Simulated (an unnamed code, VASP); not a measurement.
# ZnGaAsSe (GaAs/ZnSe(110) interface): VASP beside the unnamed code, part 2 of 2

Aim: how closely do two programs agree when they are given the same cell, functional and k mesh? Of the first pair: The structure shown is the start of the unnamed-code relaxation below; VASP solves that cell, so the two are compared at the walk's first step.

VASP 6.6.1 and the unnamed code.

So far. Step 3 (VASP: single point, PBE, start cell, pair 1): The run ends at a pressure of 1.33 GPa, with forces up to 0.51 eV/Å.

### Step 6. VASP: single point, PBE, cell relaxed in part, pair 2

Level of this step: PBE; plane waves and PAW (Ga_d, As, Zn, Se) (VASP).

The same cell, functional, mesh and smearing now go to VASP, with its own data sets.

File INCAR:

```
SYSTEM = ZnGaAsSe
PREC = Accurate
ENCUT = 500
EDIFF = 1E-06
NELM = 120
ISMEAR = -1
SIGMA = 0.01
LREAL = Auto
ALGO = Normal
GGA = PE
NBANDS = 168
LORBIT = 11
LWAVE = .FALSE.
LCHARG = .FALSE.
ISIF = 2
LASPH = .TRUE.
GGA_COMPAT = .FALSE.
EFERMI = MIDGAP
KPAR = 4
```

File POSCAR:

```
ZnGaAsSe
1.0
    3.9972746340      0.0000000000      0.0000000000
    0.0000000000      5.6530000000      0.0000000000
    0.0000000000      0.0000000000     32.7981196380
Ga As Zn Se
8 8 8 8
Direct
    1.0000000000      0.0019091893      0.0021356321
    0.5000000000      0.5170895479      0.0625752683
    1.0000000000      0.0147431211      0.1249828613
    0.5000000000      0.5148903814      0.1877388487
    1.0000000000      0.0148903814      0.2499297252
    0.5000000000      0.5147431211      0.3126857126
    1.0000000000      0.0170895479      0.3750933057
    0.5000000000      0.5019091893      0.4355329419
    0.5000000000      0.7532088510      0.9993827096
    1.0000000000      0.2630745999      0.0625856548
    0.5000000000      0.7612436727      0.1252809010
    1.0000000000      0.2614519427      0.1874631956
    0.5000000000      0.7614519427      0.2502053784
    1.0000000000      0.2612436727      0.3123876729
    0.5000000000      0.7630745999      0.3750829192
    1.0000000000      0.2532088510      0.4382858644
    1.0000000000      0.0010638957      0.4986718303
    0.5000000000      0.4875524751      0.5626777366
    1.0000000000      0.9893884149      0.6253510130
    0.5000000000      0.4894253726      0.6874560297
    1.0000000000      0.9894253726      0.7502125443
    0.5000000000      0.4893884149      0.8123175610
    1.0000000000      0.9875524751      0.8749908374
    0.5000000000      0.5010638957      0.9389967437
    0.5000000000      0.7402836762      0.5003926426
    1.0000000000      0.2342590665      0.5628926970
    0.5000000000      0.7351931947      0.6249765627
    1.0000000000      0.2352225983      0.6877520090
    0.5000000000      0.7352225983      0.7499165650
    1.0000000000      0.2351931947      0.8126920112
    0.5000000000      0.7342590665      0.8747758770
    1.0000000000      0.2402836762      0.9372759314
```

File KPOINTS:

```
Automatic mesh
0
Gamma
8 6 1
0 0 0
```

The projector-augmented-wave data sets are Ga_d, As, Zn and Se (PBE family, release 64).

Started as:

```sh
> mpirun -np 4 vasp_std
```

What it wrote:

```text
[... set-up lines as in an earlier step ...]
 entering main loop
       N       E                     dE             d eps       ncg     rms          rms(c)
DAV:   1     0.334662315813E+04    0.33466E+04   -0.11425E+05  6880   0.217E+03
DAV:   2     0.700410619534E+03   -0.26462E+04   -0.25563E+04  6720   0.634E+02
DAV:   3    -0.329171541068E+02   -0.73333E+03   -0.68883E+03  8248   0.236E+02
DAV:   4    -0.111669237601E+03   -0.78752E+02   -0.77125E+02  7528   0.735E+01
[...]
DAV:  16    -0.114148367048E+03   -0.15484E-04   -0.45351E-05  7464   0.483E-02    0.725E-03
DAV:  17    -0.114148369124E+03   -0.20764E-05   -0.13330E-05  7736   0.210E-02    0.444E-03
DAV:  18    -0.114148369344E+03   -0.22039E-06   -0.27704E-06  5136   0.138E-02
   1 F= -.11414837E+03 E0= -.11414837E+03  d E =-.124755E-09
```

From OUTCAR (step 6):

```text
  Total       10.9863970      8.3093957      0.8137754      0.0000000      0.0000000      0.0000000
  in kB       23.7505654     17.9633819      1.7592325      0.0000000      0.0000000      0.0000000
  external PRESSURE =      14.4910599 kB  Pullay stress =       0.0000000 kB

 POSITION                                       TOTAL-FORCE (eV/Angst)
 -----------------------------------------------------------------------------------
      0.00000      0.01079      0.07004         0.000000     -0.003326     -0.003383
      1.99864      2.92311      2.05235         0.000000      0.001090      0.000867
      0.00000      0.08334      4.09920         0.000000      0.001836      0.001733
      1.99864      2.91068      6.15748         0.000000      0.001326     -0.000562
      0.00000      0.08418      8.19723         0.000000      0.001326      0.000562
      1.99864      2.90984     10.25550         0.000000      0.001836     -0.001733
      0.00000      0.09661     12.30236         0.000000      0.001090     -0.000867
      1.99864      2.83729     14.28466         0.000000     -0.003326      0.003383
      1.99864      4.25789     32.77787         0.000000      0.005912     -0.001242
      0.00000      1.48716      2.05269         0.000000     -0.002142      0.003622
      1.99864      4.30331      4.10898         0.000000     -0.001682     -0.004100
      0.00000      1.47799      6.14844         0.000000     -0.000289      0.003060
      1.99864      4.30449      8.20627         0.000000     -0.000289     -0.003060
      0.00000      1.47681     10.24573         0.000000     -0.001682      0.004100
[...]
-----------------------------------------------------------------------------------
    total drift:                                0.000000      0.008341      0.000778

  FREE ENERGIE OF THE ION-ELECTRON SYSTEM (eV)
  ---------------------------------------------------
  free  energy   TOTEN  =      -114.1483693444 eV

  energy  without entropy=     -114.1483693443  energy(sigma->0) =     -114.14836934

[... 1 part as in an earlier step ...]

[... 2 further parts left out ...]
[key lines of the parts left out:]
E-fermi :   3.1703
```

The run ends at a pressure of 1.45 GPa, with forces up to 0.012 eV/Å.

### Step 7. Side by side

What differs besides the data sets and the points named for the pairs above, as far as they apply: the data sets hold 448 valence electrons in the unnamed code (on its default PAW (the set named soft_2) files) and 288 in VASP; the cutoff is 420 eV in the unnamed code and 500 eV in VASP (PREC = Accurate, projectors in real space). Total energies have different zeros and are not compared.

Compared:

```csv
quantity,unnamed code,VASP,difference
pressure (GPa),1.27,1.45,-0.18
gap on the k mesh (eV),0.374,0.374,0.000
```

The largest component of a force difference here is 8 meV/Å. A gap on the mesh is an upper bound, since the band edges may lie between its points.

### Step 8. Summary of results

| Item | Value |
| --- | --- |
| r.m.s. force difference (single point, PBE, start cell, pair 1) | 1.7 meV/Å |
| difference in gap on the k mesh (single point, PBE, cell relaxed in part, pair 2) | -1.0e-4 eV |

What this shows: The r.m.s. force difference is 1.7 meV/Å (single point, PBE, start cell, pair 1), within the 12 meV/Å picked in this series as the mark of a large difference. The data sets hold unlike numbers of valence electrons (448 in the unnamed code and 288 in VASP), so part of the differences may come from the potentials. How closely two codes agree says nothing of how well the functional describes the real material.

[Lines on the potential files, build, host, timing and source positions are cut from VASP's logs without a mark.]

[Logs are printed without paths, hosts, clocks, repeated set-up lines and the standing remarks that a program may print on its own settings, such as how far it seeks lower states.]

[Hosts, paths, dates, database ids (printed as entryN), source tags and the programs' standing remarks are cut or masked in the printed files.]

[VASP runs that did not converge can be left out without a line of their own.]
